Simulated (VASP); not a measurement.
All values below come from optB86b-vdW, VASP's PBE PAW potentials (set 64) (plane waves; VASP 6.6.1).

The input files of a VASP run:

INCAR:
```
SYSTEM = SnS2
PREC = Accurate; ENCUT = 520; LREAL = F
LASPH = T; ICHARG = 11
EDIFF = 1E-7; NELM = 100; ALGO = Normal
LMAXMIX = 4
ISMEAR = 0; SIGMA = 0.05
GGA = MK; LUSE_VDW = T; AGGAC = 0.0
PARAM1 = 0.1234; PARAM2 = 1.0
LWAVE = F; LCHARG = F; LORBIT = 11
```

**KPOINTS**
```
k-points along high-symmetry lines
10
Line-mode
Reciprocal
  0.000000   0.000000   0.000000 ! GAMMA
  0.500000  -0.000000   0.000000 ! M

  0.500000  -0.000000   0.000000 ! M
  0.333333   0.333333   0.000000 ! K

  0.333333   0.333333   0.000000 ! K
  0.000000   0.000000   0.000000 ! GAMMA

  0.000000   0.000000   0.000000 ! GAMMA
  0.000000   0.000000   0.500000 ! A

  0.000000   0.000000   0.500000 ! A
  0.500000  -0.000000   0.500000 ! L

  0.500000  -0.000000   0.500000 ! L
  0.333333   0.333333   0.500000 ! H

  0.333333   0.333333   0.500000 ! H
  0.000000   0.000000   0.500000 ! A

  0.500000  -0.000000   0.500000 ! L
  0.500000  -0.000000   0.000000 ! M

  0.333333   0.333333   0.500000 ! H
  0.333333   0.333333   0.000000 ! K
```

### POSCAR
```
SnS2
1
    1.8426340123    -3.1915360135     0.0000000000
    1.8426340123     3.1915360135     0.0000000000
   -0.0000000000    -0.0000000000     5.8844526135
Sn S
1 2
Direct
  1.0000000000   0.0000000000   1.0000000000
  0.3333330000   0.6666670000   0.2516300960
  0.6666670000   0.3333330000   0.7483699040
```

POTCAR, in this order: Sn_d S (PBE.64 set). Program: vasp_std. Read from the step before: CHGCAR.

The run wrote:

**OSZICAR**
```
       N       E                     dE             d eps       ncg     rms          rms(c)
DAV:   1     0.207413717726E+03    0.20741E+03   -0.12912E+04  3128   0.183E+03
DAV:   2     0.152901647978E+02   -0.19212E+03   -0.18829E+03  3468   0.416E+02
DAV:   3    -0.557888241167E+01   -0.20869E+02   -0.20017E+02  3812   0.124E+02
DAV:   4    -0.629632133277E+01   -0.71744E+00   -0.71650E+00  3857   0.236E+01
DAV:   5    -0.631576881801E+01   -0.19447E-01   -0.19432E-01  4696   0.391E+00
DAV:   6    -0.631600514538E+01   -0.23633E-03   -0.23632E-03  4100   0.362E-01
DAV:   7    -0.631601318154E+01   -0.80362E-05   -0.80361E-05  4769   0.624E-02
DAV:   8    -0.631601324214E+01   -0.60605E-07   -0.60628E-07  4086   0.544E-03
   1 F= -.63160132E+01 E0= -.63160132E+01  d E =-.748255E-19
```

**OUTCAR**
```
 val. band max:        4.4744376947   @ k =   0.0741   0.0741   0.0000

 cond. band min:       5.7283593630   @ k =   0.5000   0.0000   0.3333



 k-point     1 :       0.0000    0.0000    0.0000
  band No.  band energies     occupation
      1     -16.4975      2.00000
      2     -16.4975      2.00000
      3     -16.4578      2.00000
      4     -16.4340      2.00000
      5     -16.4340      2.00000
      6      -9.1913      2.00000
      7      -7.1982      2.00000
      8      -1.2050      2.00000
      9       3.7824      2.00000
     10       3.7825      2.00000
     11       4.0406      2.00000
     12       4.0406      2.00000
     13       4.4627      2.00000
     14       6.0967      0.00000
     15       8.0026      0.00000
     16       9.7404      0.00000
     17       9.7404      0.00000

 k-point     2 :       0.0556    0.0000    0.0000
  band No.  band energies     occupation
      1     -16.4991      2.00000
      2     -16.4957      2.00000
      3     -16.4565      2.00000
      4     -16.4352      2.00000
      5     -16.4339      2.00000
      6      -9.1578      2.00000
      7      -7.1753      2.00000
      8      -1.1953      2.00000
      9       3.4062      2.00000
     10       3.6235      2.00000
     11       3.9349      2.00000
     12       4.1362      2.00000
     13       4.4700      2.00000
     14       6.3388      0.00000
     15       8.1938      0.00000
     16       9.6315      0.00000
     17       9.8043      0.00000

 k-point     3 :       0.1111    0.0000    0.0000
  band No.  band energies     occupation
      1     -16.5042      2.00000
      2     -16.4908      2.00000
      3     -16.4528      2.00000
      4     -16.4384      2.00000
      5     -16.4335      2.00000
      6      -9.0579      2.00000
      7      -7.1095      2.00000
      8      -1.1734      2.00000
      9       2.7023      2.00000
     10       3.3441      2.00000
     11       3.5534      2.00000
     12       4.2382      2.00000
...
```

The density is held fixed in this step, so its total energy and stress have no physical meaning. Unless said otherwise, spin-orbit coupling is left out, though it shifts the bands of the heavy elements here.

The compound is SnS2 in the 1T layered structure. It was relaxed first.
